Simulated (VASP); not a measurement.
Computed with LDA (Ceperley-Alder, Perdew-Zunger), VASP's LDA PAW potentials (set 64) (plane waves; VASP 6.6.1).

VASP ran on this input.

File POSCAR:
```
MoSe2
1.0
  1.5824019732  -2.7408014420   0.0000000000
  1.5824019732   2.7408014420   0.0000000000
  0.0000000000   0.0000000000  11.9047165912
Mo Se
2 4
Cartesian
  1.5824019732   0.9136023079   2.9761791478
  1.5824019732  -0.9136023079   8.9285374434
  1.5824019732   0.9136023079  10.6002191851
  1.5824019732  -0.9136023079   4.6478608895
  1.5824019732  -0.9136023079   1.3044974061
  1.5824019732   0.9136023079   7.2568557017
```

File KPOINTS:
```
Automatic mesh
0
Gamma
8 8 2
0 0 0
```

**INCAR**
```
SYSTEM = MoSe2
PREC = Accurate
ENCUT = 500
EDIFF = 1E-6
NELM = 100
ALGO = Normal
LREAL = .FALSE.
LASPH = .TRUE.
ISMEAR = 0
SIGMA = 0.05
LMAXMIX = 4
LWAVE = .FALSE.
LCHARG = .FALSE.
IBRION = 2
ISIF = 3
NSW = 40
EDIFFG = -0.02
PSTRESS = 100
```

POTCAR, in this order: Mo_sv Se (LDA.64 set). Program: vasp_std.

Output

File OUTCAR:
```
 ion  position               nearest neighbor table
   1  0.333  0.667  0.250-   4 2.48   5 2.48   4 2.48   5 2.48   4 2.48   5 2.48
   2  0.667  0.333  0.750-   3 2.48   6 2.48   3 2.48   6 2.48   3 2.48   6 2.48
   3  0.333  0.667  0.890-   2 2.48   2 2.48   2 2.48
   4  0.667  0.333  0.390-   1 2.48   1 2.48   1 2.48
   5  0.667  0.333  0.110-   1 2.48   1 2.48   1 2.48
   6  0.333  0.667  0.610-   2 2.48   2 2.48   2 2.48
  LATTYP: Found a hexagonal cell.
 ALAT       =     3.1648046621
 C/A-ratio  =     3.7615960106
 Subroutine PRICEL returns:
 Original cell was already a primitive cell.
 Subroutine GETGRP returns: Found 24 space group operations
The static configuration has the point symmetry D_3d.
 The point group associated with its full space group is D_6h.
The dynamic configuration has the point symmetry D_3d.
 Subroutine INISYM returns: Found 24 space group operations
 Subroutine IBZKPT returns following result:
 Found     20 irreducible k-points:

 Following reciprocal coordinates:
            Coordinates               Weight
  0.000000  0.000000  0.000000      1.000000
  0.125000 -0.000000  0.000000      6.000000
  0.250000 -0.000000  0.000000      6.000000
  0.375000  0.000000  0.000000      6.000000
  0.500000 -0.000000  0.000000      3.000000
  0.125000  0.125000  0.000000      6.000000
  0.250000  0.125000  0.000000     12.000000
  0.375000  0.125000  0.000000     12.000000
  0.250000  0.250000  0.000000      6.000000
  0.375000  0.250000  0.000000      6.000000
  0.000000  0.000000  0.500000      1.000000
  0.125000 -0.000000  0.500000      6.000000
  0.250000 -0.000000  0.500000      6.000000
  0.375000  0.000000  0.500000      6.000000
  0.500000 -0.000000  0.500000      3.000000
  0.125000  0.125000  0.500000      6.000000
  0.250000  0.125000  0.500000     12.000000
  0.375000  0.125000  0.500000     12.000000
  0.250000  0.250000  0.500000      6.000000
  0.375000  0.250000  0.500000      6.000000
   k-points           NKPTS =     20   k-points in BZ     NKDIM =     20   number of bands    NBANDS=     31
   number of dos      NEDOS =    301   number of ions     NIONS =      6
   total plane-waves  NPLWV =  51840
   dimension x,y,z NGX =    24 NGY =   24 NGZ =   90
   dimension x,y,z NGXF=    48 NGYF=   48 NGZF=  180
   ions per type =               2   4
   PREC   = accura    normal or accurate (medium, high low for compatibility)
   ISTART =      0    job   : 0-new  1-cont  2-samecut
   ICHARG =      2    charge: 1-file 2-atom 10-const
   ISPIN  =      1    spin polarized calculation?
   LNONCOLLINEAR =      F non collinear calculations
   LSORBIT =      F    spin-orbit coupling
   INIWAV =      1    electr: 0-lowe 1-rand  2-diag
   ENCUT  =  500.0 eV  36.75 Ry    6.06 a.u.   5.77  5.77 21.71*2*pi/ulx,y,z
   NELM   =    100;   NELMIN=  2; NELMDL= -5     # of ELM steps
   EDIFF  = 0.1E-05   stopping-criterion for ELM
   LREAL  =      F    real-space projection
   NLSPLINE    = F    spline interpolate recip. space projectors
   LMAXMIX     =    4 max onsite mixed and CHGCAR
   VOSKOWN=      0    Vosko Wilk Nusair interpolation
   EDIFFG = -.2E-01   stopping-criterion for IOM
   NSW    =     40    number of steps for IOM
   NBLOCK =      1;   KBLOCK =     40    inner block; outer block
   IBRION =      2    ionic relax: 0-MD 1-quasi-New 2-CG
   NFREE  =      1    steps in history (QN), initial steepest desc. (CG)
   ISIF   =      3    stress and relaxation
   ISYM   =      2    0-nonsym 1-usesym 2-fastsym
   TEIN   =    0.0    initial temperature
   TEBEG  =    0.0;   TEEND  =   0.0 temperature during run
   SMASS  =  -3.00    Nose mass-parameter (am)
   PSTRESS=  100.0 pullay stress
   NELECT =      52.0000    total number of electrons
   EFERMI =   0.00;   METHOD = LEGACY
...
```

OSZICAR:
```
       N       E                     dE             d eps       ncg     rms          rms(c)
DAV:   1     0.459302060602E+03    0.45930E+03   -0.28508E+04  1376   0.155E+03
DAV:   2    -0.181694284177E+02   -0.47747E+03   -0.46635E+03  1480   0.406E+02
DAV:   3    -0.460879433519E+02   -0.27919E+02   -0.27654E+02  1552   0.814E+01
DAV:   4    -0.467285828697E+02   -0.64064E+00   -0.63876E+00  1459   0.116E+01
DAV:   5    -0.467406735868E+02   -0.12091E-01   -0.12088E-01  1513   0.145E+00    0.305E+01
DAV:   6    -0.454469059943E+02    0.12938E+01   -0.10975E+01  1510   0.192E+01    0.859E+00
DAV:   7    -0.452446390460E+02    0.20227E+00   -0.70301E+00  1396   0.130E+01    0.766E+00
DAV:   8    -0.449208232018E+02    0.32382E+00   -0.14931E+00  1478   0.667E+00    0.184E+00
DAV:   9    -0.449253718617E+02   -0.45487E-02   -0.10736E-01  1514   0.157E+00    0.918E-01
DAV:  10    -0.449202543047E+02    0.51176E-02   -0.28453E-02  1564   0.102E+00    0.990E-02
DAV:  11    -0.449203210893E+02   -0.66785E-04   -0.90371E-04  1472   0.168E-01    0.382E-02
DAV:  12    -0.449203179047E+02    0.31846E-05   -0.43450E-05  1511   0.338E-02    0.205E-02
DAV:  13    -0.449203168683E+02    0.10364E-05   -0.24585E-05  1562   0.278E-02    0.125E-02
DAV:  14    -0.449203164053E+02    0.46293E-06   -0.40777E-06  1246   0.127E-02
   1 F= -.38475169E+02 E0= -.38475169E+02  d E =-.384752E+02
```

**OUTCAR**
```
------------------------ aborting loop because EDIFF is reached ----------------------------------------
  FORCE on cell =-STRESS in cart. coord.  units (eV):
  Direction    XX          YY          ZZ          XY          YZ          ZX
  --------------------------------------------------------------------------------------
  Total        6.4721628      6.4721667      6.3998228      0.0000000      0.0000000      0.0000000
  in kB      100.4191564    100.4192170     99.2967618      0.0000000      0.0000000      0.0000000
  external PRESSURE =       0.0450451 kB  Pullay stress =     100.0000000 kB
  volume of cell :      103.26
      direct lattice vectors                 reciprocal lattice vectors
     1.582401973 -2.740801442  0.000000000     0.315975339 -0.182428392  0.000000000
     1.582401973  2.740801442  0.000000000     0.315975339  0.182428392  0.000000000
     0.000000000  0.000000000 11.904716591     0.000000000  0.000000000  0.084000320
  FREE ENERGIE OF THE ION-ELECTRON SYSTEM (eV)
  ---------------------------------------------------
  free  energy   TOTEN  =       -44.9203164053 eV

  energy  without entropy=      -44.9203164051  energy(sigma->0) =      -44.92031641
  enthalpy is  TOTEN    =       -38.4751688574 eV   P V=        6.4451475479

 reached required accuracy - stopping structural energy minimisation
```
(Selected blocks of OUTCAR.)

The compound is MoSe2 in the 2H layered structure. It was relaxed first under an external pressure of 10 GPa.
